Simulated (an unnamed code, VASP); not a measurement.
# HfAl4O8 (amorphous 33HfO2-67Al2O3 (mol %)) in two plane-wave programs, part 2 of 2

Aim: how closely do two programs agree when they are given the same cell, functional and k mesh? Of the first pair: The structure shown is the start of the unnamed-code relaxation below; VASP solves that cell, so the two are compared at the walk's first step.

VASP 6.6.1 and the unnamed code.

So far. Step 4 (Comparison): The forces differ by 51 meV/Å r.m.s., which is 9.2 % of the r.m.s. force of 0.555 eV/Å (both taken over all components).

**5. The unnamed code: relaxation, PBE**

This run makes the geometry at which the two programs are then compared. The cell compared in this pair holds 1210.30 Å³, against 1217.16 Å³ for the pair before.

The structure compared here is the end of the unnamed-code relaxation.

This is the run of step 2 again, met here at its other cell.

**6. VASP: single point, PBE, relaxed cell, pair 2**

The same cell, functional, mesh and smearing now go to VASP, with its own data sets.

Contents of INCAR:

```
SYSTEM = HfAl4O8
PREC = Accurate
ENCUT = 600
EDIFF = 1E-06
NELM = 120
ISMEAR = -1
SIGMA = 0.025
LREAL = Auto
ALGO = Normal
GGA = PE
NBANDS = 352
LASPH = .TRUE.
LORBIT = 11
LWAVE = .FALSE.
LCHARG = .FALSE.
ISIF = 2
GGA_COMPAT = .FALSE.
EFERMI = MIDGAP
NCORE = 2
```

Contents of POSCAR:

```
HfAl4O8
1.0
   10.9658110000      0.0073340000      0.0091200000
    0.0073340000     10.4687250000      0.0505560000
    0.0091200000      0.0505560000     10.5431320000
Hf Al O
8 32 64
Direct
    0.3667600000      0.5120400000      0.5761600000
    0.2312700000      0.0333900000      0.5487300000
    0.7245200000      0.1239500000      0.3127000000
    0.8993900000      0.8048500000      0.6162800000
    0.1557000000      0.7587500000      0.7813400000
    0.4222000000      0.9980000000      0.8013800000
    0.6441200000      0.3951900000      0.2594600000
    0.6934100000      0.6080100000      0.5436700000
    0.6458800000      0.9270500000      0.5844700000
    0.0180000000      0.9690200000      0.3767700000
    0.9744000000      0.0151400000      0.1337500000
    0.8369300000      0.3337000000      0.5415700000
    0.4846200000      0.6316500000      0.2900500000
    0.2074200000      0.6210400000      0.0435200000
    0.3868600000      0.0853900000      0.0660900000
    0.4235800000      0.2260100000      0.4026500000
    0.7380100000      0.1224500000      0.7461600000
    0.1322700000      0.3251600000      0.4605700000
    0.2808500000      0.4449200000      0.8663900000
    0.8003700000      0.6185500000      0.1249400000
    0.3846900000      0.9186900000      0.3402200000
    0.1452900000      0.1594900000      0.9319800000
    0.2240000000      0.6923300000      0.3600900000
    0.3981200000      0.3785600000      0.1092700000
    0.0051700000      0.1276700000      0.6668000000
    0.6904900000      0.0105200000      0.0119900000
    0.4576400000      0.2563800000      0.6804800000
    0.0435000000      0.4450700000      0.9256500000
    0.5532500000      0.7571000000      0.9747400000
    0.2065600000      0.8586400000      0.1320700000
[... 68 atom lines left out ...]
    0.8670300000      0.9575900000      0.0271800000
    0.6796900000      0.5096600000      0.1018800000
    0.0859400000      0.5193600000      0.0830100000
    0.2569200000      0.7040000000      0.1926300000
    0.3853700000      0.3935300000      0.7509700000
    0.7203700000      0.7953600000      0.5190400000
```

Contents of KPOINTS:

```
Automatic mesh
0
Gamma
1 1 1
0 0 0
```

PAW data sets: Hf_pv, Al and O (PBE family, release 64).

Launch:

```bash
$ mpirun -np 8 vasp_gam
```

Output:

```text
[... set-up lines as in an earlier step ...]
 entering main loop
       N       E                     dE             d eps       ncg     rms          rms(c)
DAV:   1     0.526156553111E+04    0.52616E+04   -0.36553E+05   720   0.179E+03
DAV:   2    -0.497779741002E+03   -0.57593E+04   -0.55401E+04   864   0.418E+02
DAV:   3    -0.950897328205E+03   -0.45312E+03   -0.44966E+03   824   0.116E+02
DAV:   4    -0.959985627604E+03   -0.90883E+01   -0.90491E+01   832   0.180E+01
[...]
DAV:  17    -0.827251223556E+03    0.50663E-05   -0.86084E-05   824   0.217E-02    0.148E-02
DAV:  18    -0.827251224037E+03   -0.48160E-06   -0.16306E-05   824   0.103E-02    0.133E-02
DAV:  19    -0.827251223907E+03    0.13067E-06   -0.49456E-06   752   0.511E-03
   1 F= -.82725122E+03 E0= -.82725122E+03  d E =0.000000E+00
```

Parts of OUTCAR (step 6):

```text
  FREE ENERGIE OF THE ION-ELECTRON SYSTEM (eV)
  ---------------------------------------------------
  free  energy   TOTEN  =      -827.2512239066 eV

  energy  without entropy=     -827.2512239066  energy(sigma->0) =     -827.25122391

[... 1 part as in an earlier step ...]
```

The run ends at a pressure of -0.96 GPa, with forces up to 0.19 eV/Å.

**7. Differences**

What differs besides the data sets and the points named for the pairs above, as far as they apply: the data sets hold 688 valence electrons in the unnamed code (on its default PAW (the set named soft_2) files) and 560 in VASP; the cutoff is 420 eV in the unnamed code and 600 eV in VASP (PREC = Accurate, projectors in real space). Total energies have different zeros and are not compared.

Compared:

| quantity | unnamed code | VASP | difference |
| --- | --- | --- | --- |
| pressure (GPa) | 0.01 | -0.96 | +0.96 |
| gap on the k mesh (eV) | 3.714 | 3.698 | +0.016 |

Forces on 7 of the 104 atoms, those with the largest forces and the largest differences (eV/Å; atoms numbered as in POSCAR):

| atom | unnamed code x, y, z | VASP x, y, z |
| --- | --- | --- |
| O45 | -0.008, 0.002, 0.001 | -0.157, 0.036, 0.079 |
| O76 | 0.000, 0.000, -0.004 | -0.024, 0.128, 0.113 |
| O77 | -0.003, 0.002, 0.003 | 0.068, 0.081, -0.146 |
| O81 | -0.002, 0.001, 0.004 | -0.096, -0.062, -0.137 |
| O85 | 0.000, -0.007, 0.002 | 0.165, 0.063, -0.014 |
| O94 | 0.002, 0.003, 0.000 | -0.065, 0.007, 0.171 |
| O104 | 0.006, -0.005, 0.001 | 0.067, -0.174, 0.054 |

The forces differ by 50 meV/Å r.m.s., where the r.m.s. force is 0.004 eV/Å in the unnamed code and 0.050 eV/Å in VASP: the atoms lie near their places of rest in the unnamed code, so a percentage would say little (all taken over all components). A gap on the mesh is an upper bound, since the band edges may lie between its points; neither run holds spin-orbit coupling, which can move the band edges of a compound of Hf.

**8. Summary of results**

* r.m.s. force difference (single point, PBE, start cell, pair 1): 9.2 % of the r.m.s. force
* r.m.s. force difference (single point, PBE, relaxed cell, pair 2): 50 meV/Å
* difference in pressure (single point, PBE, relaxed cell, pair 2): 0.96 GPa

What this shows: The r.m.s. force difference is 50 meV/Å (single point, PBE, relaxed cell, pair 2), beyond the 12 meV/Å picked in this series as the mark of a large difference. The data sets hold unlike numbers of valence electrons (688 in the unnamed code and 560 in VASP), so part of the differences may come from the potentials. What causes the difference of the single point, PBE, start cell, pair 1 pair stays open here. What causes the difference of the single point, PBE, relaxed cell, pair 2 pair stays open here. Such differences can come from data sets, numerical settings and the points named under the comparisons, not from the functional's error against experiment.

[Lines on the potential files, build, host, timing and source positions are cut from VASP's logs without a mark.]

[Logs are printed without paths, hosts, clocks, repeated set-up lines and the standing remarks that a program may print on its own settings, such as how far it seeks lower states.]

[Hosts, paths, dates, database ids (printed as entryN), source tags and the programs' standing remarks are cut or masked in the printed files.]

[VASP runs that did not converge can be left out without a line of their own.]
